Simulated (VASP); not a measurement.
Method: optB88-vdW, VASP's PBE PAW potentials (set 64) (plane waves; VASP).

A VASP calculation is set up with these files.

**POSCAR**
```
PtAl2
1.0
  0.0000000000   2.9707211236   2.9707211236
  2.9707211236   0.0000000000   2.9707211236
  2.9707211236   2.9707211236   0.0000000000
Al Pt
2 1
Cart
  1.4853605618   1.4853605618   1.4853605618
  4.4560816854   4.4560816854   4.4560816854
  0.0000000000   0.0000000000   0.0000000000
```

KPOINTS:
```
k-points along high-symmetry lines
15
Line-mode
Reciprocal
  0.000000   0.000000   0.000000 ! GAMMA
  0.500000   0.000000   0.500000 ! X

  0.500000   0.000000   0.500000 ! X
  0.625000   0.250000   0.625000 ! U

  0.375000   0.375000   0.750000 ! K
  0.000000   0.000000   0.000000 ! GAMMA

  0.000000   0.000000   0.000000 ! GAMMA
  0.500000   0.500000   0.500000 ! L

  0.500000   0.500000   0.500000 ! L
  0.500000   0.250000   0.750000 ! W

  0.500000   0.250000   0.750000 ! W
  0.500000   0.000000   0.500000 ! X
```

INCAR:
```
SYSTEM=PtAl2
PREC=Accurate; ENCUT=520; LREAL=.False.
LASPH=.True.; ICHARG=11
EDIFF=1E-7; NELM=100; ALGO=Normal
LMAXMIX=6
ISMEAR=0; SIGMA=0.05
GGA=BO; LUSE_VDW=.True.; AGGAC=0.0
PARAM1=0.1833333333; PARAM2=0.22
LWAVE=.False.; LCHARG=.False.; LORBIT=11
```

POTCAR, in this order: Al Pt (PBE.64 set). Program: vasp_std. Read from the step before: CHGCAR.

The run wrote:

### OSZICAR
```
       N       E                     dE             d eps       ncg     rms          rms(c)
DAV:   1     0.600861250104E+02    0.60086E+02   -0.68291E+03  2184   0.113E+03
DAV:   2    -0.944804143207E+01   -0.69534E+02   -0.61777E+02  2556   0.188E+02
DAV:   3    -0.112773541437E+02   -0.18293E+01   -0.18060E+01  2792   0.310E+01
DAV:   4    -0.112945972052E+02   -0.17243E-01   -0.17207E-01  2572   0.346E+00
DAV:   5    -0.112949364090E+02   -0.33920E-03   -0.33918E-03  2732   0.507E-01
DAV:   6    -0.112949459664E+02   -0.95574E-05   -0.95583E-05  2640   0.834E-02
DAV:   7    -0.112949462712E+02   -0.30476E-06   -0.30467E-06  2732   0.150E-02
DAV:   8    -0.112949462819E+02   -0.10690E-07   -0.95828E-08  2192   0.268E-03
   1 F= -.11294946E+02 E0= -.11294291E+02  d E =-.131057E-02
```

OUTCAR:
```
 val. band max:        8.1443888975   @ k =   0.5000   0.4464   0.5536

 cond. band min:       8.1903471371   @ k =   0.1786   0.1786   0.1786



 k-point     1 :       0.0000    0.0000    0.0000
  band No.  band energies     occupation
      1      -2.4314      2.00000
      2       2.6877      2.00000
      3       2.6877      2.00000
      4       2.6877      2.00000
      5       4.0315      2.00000
      6       4.0315      2.00000
      7      10.4150      0.00000
      8      11.5003      0.00000
      9      11.5003      0.00000
     10      11.5003      0.00000
     11      13.0063      0.00000
     12      13.0063      0.00000

 k-point     2 :       0.0357    0.0000    0.0357
  band No.  band energies     occupation
      1      -2.4083      2.00000
      2       2.6720      2.00000
      3       2.6963      2.00000
      4       2.6963      2.00000
      5       4.0199      2.00000
      6       4.0371      2.00000
      7      10.4202      0.00000
      8      11.2708      0.00000
      9      11.2708      0.00000
     10      11.3756      0.00000
     11      13.0517      0.00000
     12      13.2508      0.00000

 k-point     3 :       0.0714    0.0000    0.0714
  band No.  band energies     occupation
      1      -2.3388      2.00000
      2       2.6262      2.00000
      3       2.7221      2.00000
      4       2.7221      2.00000
      5       3.9855      2.00000
      6       4.0534      2.00000
      7      10.4348      0.00000
      8      10.7965      0.00000
      9      10.7965      0.00000
     10      11.0279      0.00000
     11      13.1848      0.00000
     12      13.3480      0.00000

 k-point     4 :       0.1071    0.0000    0.1071
  band No.  band energies     occupation
      1      -2.2232      2.00000
      2       2.5542      2.00000
      3       2.7652      2.00000
      4       2.7652      2.00000
      5       3.9293      2.00000
      6       4.0800      2.00000
      7      10.2623      0.00000
...
```

The density is held fixed in this step, so its total energy and stress have no physical meaning. Unless said otherwise, spin-orbit coupling is left out, though it shifts the bands of the heavy elements here.

The compound is PtAl2 in the fluorite structure. It was relaxed first. It is a metal: the number of filled bands changes along the path. The "val. band max" and "cond. band min" in the OUTCAR are only the sampled levels nearest the Fermi level, and the space between them is no band gap.
